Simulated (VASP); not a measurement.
Method: PBE GGA, VASP's PBE PAW potentials (set 64) (plane waves; VASP).

VASP input:

INCAR:
```
SYSTEM = Tl
PREC = Accurate; ENCUT = 480; LREAL = .FALSE.
LASPH = .TRUE.
EDIFF = 1E-7; NELM = 100; ALGO = Normal
LMAXMIX = 4
ISMEAR = 1; SIGMA = 0.1
GGA = PE
IBRION = 2; NSW = 30; ISIF = 2
EDIFFG = -0.01
LWAVE = .FALSE.; LCHARG = .FALSE.
```

File POSCAR:
```
Tl
1
    1.7379202695    -3.1032642442     0.0000000000
    1.7379202695     3.1032642442     0.0000000000
    0.0000000000     0.0000000000     5.4698041425
Tl
2
Direct
  0.3333330000   0.6666670000   0.2500000000
  0.6666670000   0.3333330000   0.7500000000
```

### KPOINTS
```
Automatic mesh
0
Gamma
12 12 6
0 0 0
```

POTCAR, in this order: Tl_d (PBE.64 set). Program: vasp_std.

The resulting files:

OUTCAR:
```
 ion  position               nearest neighbor table
   1  0.333  0.667  0.250-   2 3.40   2 3.40   2 3.40   2 3.40   2 3.43   2 3.43
   2  0.667  0.333  0.750-   1 3.40   1 3.40   1 3.40   1 3.40   1 3.43   1 3.43
  LATTYP: Found a base centered orthorhombic cell.
 ALAT       =     3.4758405390
 B/A-ratio  =     1.7856194549
 C/A-ratio  =     1.5736637171
 Subroutine PRICEL returns:
 Original cell was already a primitive cell.
 Subroutine GETGRP returns: Found  8 space group operations
The static configuration has the point symmetry C_2h.
 The point group associated with its full space group is D_2h.
The dynamic configuration has the point symmetry C_2h.
 Subroutine INISYM returns: Found  8 space group operations
 Subroutine IBZKPT returns following result:
 Found    172 irreducible k-points:

 Following reciprocal coordinates:
            Coordinates               Weight
  0.000000  0.000000  0.000000      1.000000
  0.083333  0.000000  0.000000      4.000000
  0.166667  0.000000  0.000000      4.000000
  0.250000  0.000000  0.000000      4.000000
  0.333333  0.000000  0.000000      4.000000
  0.416667  0.000000  0.000000      4.000000
  0.500000  0.000000  0.000000      2.000000
  0.083333  0.083333  0.000000      2.000000
  0.166667  0.083333  0.000000      4.000000
  0.250000  0.083333  0.000000      4.000000
  0.333333  0.083333  0.000000      4.000000
  0.416667  0.083333  0.000000      4.000000
  0.500000  0.083333  0.000000      4.000000
 -0.416667  0.083333  0.000000      4.000000
 -0.333333  0.083333  0.000000      4.000000
 -0.250000  0.083333  0.000000      4.000000
 -0.166667  0.083333  0.000000      4.000000
 -0.083333  0.083333  0.000000      2.000000
  0.166667  0.166667  0.000000      2.000000
  0.250000  0.166667  0.000000      4.000000
  0.333333  0.166667  0.000000      4.000000
  0.416667  0.166667  0.000000      4.000000
  0.500000  0.166667  0.000000      4.000000
 -0.416667  0.166667  0.000000      4.000000
 -0.333333  0.166667  0.000000      4.000000
 -0.250000  0.166667  0.000000      4.000000
 -0.166667  0.166667  0.000000      2.000000
  0.250000  0.250000  0.000000      2.000000
  0.333333  0.250000  0.000000      4.000000
  0.416667  0.250000  0.000000      4.000000
  0.500000  0.250000  0.000000      4.000000
 -0.416667  0.250000  0.000000      4.000000
 -0.333333  0.250000  0.000000      4.000000
 -0.250000  0.250000  0.000000      2.000000
  0.333333  0.333333  0.000000      2.000000
  0.416667  0.333333  0.000000      4.000000
  0.500000  0.333333  0.000000      4.000000
 -0.416667  0.333333  0.000000      4.000000
 -0.333333  0.333333  0.000000      2.000000
  0.416667  0.416667  0.000000      2.000000
   k-points           NKPTS =    172   k-points in BZ     NKDIM =    172   number of bands    NBANDS=     17
   number of dos      NEDOS =    301   number of ions     NIONS =      2
   total plane-waves  NPLWV =  31360
   dimension x,y,z NGX =    28 NGY =   28 NGZ =   40
   dimension x,y,z NGXF=    56 NGYF=   56 NGZF=   80
   ions per type =               2
   PREC   = accura    normal or accurate (medium, high low for compatibility)
   ISTART =      0    job   : 0-new  1-cont  2-samecut
   ICHARG =      2    charge: 1-file 2-atom 10-const
   ISPIN  =      1    spin polarized calculation?
   LNONCOLLINEAR =      F non collinear calculations
   LSORBIT =      F    spin-orbit coupling
   INIWAV =      1    electr: 0-lowe 1-rand  2-diag
   ENCUT  =  480.0 eV  35.28 Ry    5.94 a.u.   6.35  6.35  9.77*2*pi/ulx,y,z
   NELM   =    100;   NELMIN=  2; NELMDL= -5     # of ELM steps
   EDIFF  = 0.1E-06   stopping-criterion for ELM
...
```

OSZICAR:
```
       N       E                     dE             d eps       ncg     rms          rms(c)
DAV:   1     0.121707813193E+03    0.12171E+03   -0.13986E+04  5896   0.136E+03
DAV:   2    -0.245269386225E+01   -0.12416E+03   -0.12279E+03  6204   0.285E+02
DAV:   3    -0.447216826333E+01   -0.20195E+01   -0.19955E+01  6924   0.325E+01
DAV:   4    -0.448500455034E+01   -0.12836E-01   -0.12832E-01  6423   0.252E+00
DAV:   5    -0.448514855590E+01   -0.14401E-03   -0.14401E-03  6743   0.285E-01    0.281E+00
DAV:   6    -0.444359667854E+01    0.41552E-01   -0.80754E-02  6105   0.240E+00    0.198E+00
DAV:   7    -0.443633811368E+01    0.72586E-02   -0.35850E-02  6085   0.160E+00    0.688E-01
DAV:   8    -0.443580747322E+01    0.53064E-03   -0.27662E-03  6018   0.432E-01    0.360E-02
DAV:   9    -0.443581280346E+01   -0.53302E-05   -0.17635E-05  6920   0.397E-02    0.121E-02
DAV:  10    -0.443581837035E+01   -0.55669E-05   -0.56134E-06  6033   0.219E-02    0.139E-03
DAV:  11    -0.443581855240E+01   -0.18205E-06   -0.27839E-07  5002   0.410E-03    0.695E-04
DAV:  12    -0.443581858135E+01   -0.28950E-07   -0.36295E-08  3163   0.170E-03
   1 F= -.44358186E+01 E0= -.44359651E+01  d E =-.443582E+01
       N       E                     dE             d eps       ncg     rms          rms(c)
DAV:   1    -0.443589483609E+01   -0.76284E-04   -0.40749E-02  5903   0.128E+00    0.946E-03
DAV:   2    -0.443592813859E+01   -0.33303E-04   -0.33258E-04  6146   0.185E-01    0.270E-03
DAV:   3    -0.443592855122E+01   -0.41263E-06   -0.42956E-06  6560   0.173E-02    0.271E-03
DAV:   4    -0.443592855561E+01   -0.43856E-08   -0.73769E-08  3430   0.283E-03
   2 F= -.44359286E+01 E0= -.44360816E+01  d E =-.109974E-03
       N       E                     dE             d eps       ncg     rms          rms(c)
DAV:   1    -0.443591501004E+01    0.13541E-04   -0.36686E-01  5887   0.383E+00    0.286E-02
DAV:   2    -0.443621468394E+01   -0.29967E-03   -0.29929E-03  6147   0.556E-01    0.808E-03
DAV:   3    -0.443621843344E+01   -0.37495E-05   -0.38585E-05  6575   0.519E-02    0.802E-03
DAV:   4    -0.443621851172E+01   -0.78283E-07   -0.75592E-07  6187   0.850E-03
   3 F= -.44362185E+01 E0= -.44363877E+01  d E =-.399930E-03
       N       E                     dE             d eps       ncg     rms          rms(c)
DAV:   1    -0.443539614454E+01    0.82229E-03   -0.14679E+00  5884   0.767E+00    0.576E-02
DAV:   2    -0.443659394690E+01   -0.11978E-02   -0.11964E-02  6153   0.111E+00    0.161E-02
DAV:   3    -0.443660892788E+01   -0.14981E-04   -0.15402E-04  6566   0.104E-01    0.158E-02
DAV:   4    -0.443660927016E+01   -0.34227E-06   -0.30516E-06  6288   0.170E-02    0.738E-03
DAV:   5    -0.443660950259E+01   -0.23244E-06   -0.76780E-07  6261   0.629E-03    0.202E-03
DAV:   6    -0.443660951716E+01   -0.14570E-07   -0.74963E-08  3095   0.198E-03
   4 F= -.44366095E+01 E0= -.44367985E+01  d E =-.790936E-03
       N       E                     dE             d eps       ncg     rms          rms(c)
DAV:   1    -0.443176036917E+01    0.48491E-02   -0.58767E+00  5884   0.154E+01    0.114E-01
DAV:   2    -0.443653267029E+01   -0.47723E-02   -0.47680E-02  6139   0.222E+00    0.322E-02
DAV:   3    -0.443659197740E+01   -0.59307E-04   -0.61354E-04  6546   0.207E-01    0.319E-02
DAV:   4    -0.443659323060E+01   -0.12532E-05   -0.12107E-05  6279   0.339E-02    0.152E-02
DAV:   5    -0.443659415446E+01   -0.92386E-06   -0.32460E-06  6264   0.128E-02    0.401E-03
DAV:   6    -0.443659420630E+01   -0.51833E-07   -0.28175E-07  4550   0.380E-03
   5 F= -.44365942E+01 E0= -.44367946E+01  d E =-.775625E-03
       N       E                     dE             d eps       ncg     rms          rms(c)
DAV:   1    -0.443547255064E+01    0.11216E-02   -0.15292E+00  5883   0.783E+00    0.583E-02
DAV:   2    -0.443672012368E+01   -0.12476E-02   -0.12465E-02  6147   0.113E+00    0.164E-02
DAV:   3    -0.443673563629E+01   -0.15513E-04   -0.16023E-04  6557   0.106E-01    0.163E-02
DAV:   4    -0.443673596859E+01   -0.33230E-06   -0.31769E-06  6253   0.174E-02    0.761E-03
DAV:   5    -0.443673620393E+01   -0.23534E-06   -0.81106E-07  6267   0.642E-03    0.204E-03
DAV:   6    -0.443673621462E+01   -0.10689E-07   -0.64191E-08  3069   0.185E-03
   6 F= -.44367362E+01 E0= -.44369332E+01  d E =-.917633E-03
```

File OUTCAR:
```
------------------------ aborting loop because EDIFF is reached ----------------------------------------
  FORCE on cell =-STRESS in cart. coord.  units (eV):
  Direction    XX          YY          ZZ          XY          YZ          ZX
  --------------------------------------------------------------------------------------
  Total        0.8035431      0.6119011      0.9282393      0.0000000      0.0000000      0.0000000
  in kB       21.8207361     16.6165724     25.2069405      0.0000000      0.0000000      0.0000000
  external PRESSURE =      21.2147497 kB  Pullay stress =       0.0000000 kB
  volume of cell :       59.00
      direct lattice vectors                 reciprocal lattice vectors
     1.737920270 -3.103264244  0.000000000     0.287700195 -0.161120665  0.000000000
     1.737920270  3.103264244  0.000000000     0.287700195  0.161120665  0.000000000
     0.000000000  0.000000000  5.469804143     0.000000000  0.000000000  0.182821903
 POSITION                                       TOTAL-FORCE (eV/Angst)
 -----------------------------------------------------------------------------------
      1.73792      1.00812      1.36745         0.000000     -0.000072      0.000000
      1.73792     -1.00812      4.10235         0.000000      0.000072      0.000000
 -----------------------------------------------------------------------------------
    total drift:                                0.000000      0.000000      0.000000
  FREE ENERGIE OF THE ION-ELECTRON SYSTEM (eV)
  ---------------------------------------------------
  free  energy   TOTEN  =        -4.4367362146 eV

  energy  without entropy=       -4.4373272963  energy(sigma->0) =       -4.43693324

 reached required accuracy - stopping structural energy minimisation
```
(Selected blocks of OUTCAR.)

CONTCAR:
```
Tl
   1.00000000000000
     1.7379202695000000   -3.1032642442000000    0.0000000000000000
     1.7379202695000000    3.1032642442000000    0.0000000000000000
     0.0000000000000000    0.0000000000000000    5.4698041425000001
  Tl
     2
Direct
     0.3375703558174165    0.6624296441825835    0.2500000000000000
     0.6624296441825835    0.3375703558174165    0.7500000000000000
```

The compound is Tl in the hcp structure. This cell was strained or had an atom moved on purpose. Symmetry was kept, so distortions that lower it aren't found.
